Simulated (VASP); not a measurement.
Input:

```
CELL_PARAMETERS angstrom
      1.53886    -2.66539     0.00000
      1.53886     2.66539     0.00000
      0.00000     0.00000    15.10061
ATOMIC_POSITIONS crystal
  Si 0.00000 0.00000 0.99986
  Si 0.00000 0.00000 0.49986
  Si 0.66667 0.33333 0.83311
  Si 0.33333 0.66667 0.33311
  Si 0.66667 0.33333 0.16658
  Si 0.33333 0.66667 0.66658
  C  0.00000 0.00000 0.87449
  C  0.00000 0.00000 0.37449
  C  0.66667 0.33333 0.70805
  C  0.33333 0.66667 0.20805
  C  0.66667 0.33333 0.04160
  C  0.33333 0.66667 0.54160
```

Level of theory: r2SCAN meta-GGA, VASP's PBE PAW potentials (set 64) (plane waves; VASP). Run with 520 eV cut-off, 11×11×2 Γ-centred mesh, Gaussian smearing of 0.010 eV, potentials Si C.

Question: Give the direction-averaged independent-particle dielectric function (no local fields, no excitons; a broadening of 0.1 eV leaves a tail below the gap, and fine structure carries the noise of the k-mesh).

Answer: 
```json
[
 {"ħω (eV)": "0.00", "ε₁": "6.58", "ε₂": "0.00"},
 {"ħω (eV)": "0.30", "ε₁": "6.58", "ε₂": "0.01"},
 {"ħω (eV)": "0.70", "ε₁": "6.62", "ε₂": "0.01"},
 {"ħω (eV)": "1.10", "ε₁": "6.69", "ε₂": "0.02"},
 {"ħω (eV)": "1.50", "ε₁": "6.79", "ε₂": "0.03"},
 {"ħω (eV)": "1.90", "ε₁": "6.93", "ε₂": "0.04"},
 {"ħω (eV)": "2.30", "ε₁": "7.12", "ε₂": "0.05"},
 {"ħω (eV)": "2.70", "ε₁": "7.37", "ε₂": "0.07"},
 {"ħω (eV)": "3.00", "ε₁": "7.61", "ε₂": "0.09"},
 {"ħω (eV)": "3.40", "ε₁": "8.02", "ε₂": "0.12"},
 {"ħω (eV)": "3.80", "ε₁": "8.61", "ε₂": "0.21"},
 {"ħω (eV)": "4.20", "ε₁": "9.55", "ε₂": "0.62"},
 {"ħω (eV)": "4.60", "ε₁": "9.84", "ε₂": "1.18"},
 {"ħω (eV)": "5.00", "ε₁": "10.78", "ε₂": "1.47"},
 {"ħω (eV)": "5.40", "ε₁": "11.97", "ε₂": "2.56"},
 {"ħω (eV)": "5.80", "ε₁": "13.46", "ε₂": "5.23"},
 {"ħω (eV)": "6.10", "ε₁": "13.23", "ε₂": "7.58"},
 {"ħω (eV)": "6.50", "ε₁": "14.63", "ε₂": "10.98"},
 {"ħω (eV)": "6.90", "ε₁": "9.81", "ε₂": "11.10"},
 {"ħω (eV)": "7.30", "ε₁": "7.83", "ε₂": "16.11"},
 {"ħω (eV)": "7.70", "ε₁": "3.13", "ε₂": "13.47"},
 {"ħω (eV)": "8.10", "ε₁": "1.55", "ε₂": "13.65"},
 {"ħω (eV)": "8.50", "ε₁": "2.44", "ε₂": "12.41"},
 {"ħω (eV)": "8.90", "ε₁": "-0.88", "ε₂": "14.57"},
 {"ħω (eV)": "9.20", "ε₁": "-3.13", "ε₂": "11.41"},
 {"ħω (eV)": "9.60", "ε₁": "-5.54", "ε₂": "10.50"},
 {"ħω (eV)": "10.00", "ε₁": "-4.59", "ε₂": "7.46"},
 {"ħω (eV)": "10.40", "ε₁": "-4.83", "ε₂": "6.09"},
 {"ħω (eV)": "10.80", "ε₁": "-4.13", "ε₂": "4.90"},
 {"ħω (eV)": "11.20", "ε₁": "-3.49", "ε₂": "4.68"},
 {"ħω (eV)": "11.60", "ε₁": "-3.04", "ε₂": "3.54"},
 {"ħω (eV)": "12.00", "ε₁": "-3.03", "ε₂": "3.55"}
]
```
ε₂ peaks at 7.3 eV (height 16.1), 8.9 eV (height 14.6); ε₁(0) averages 6.57, so the electronic refractive index below the gap tends to √6.57 = 2.56.

The compound is SiC in the 6h structure. It was relaxed first.
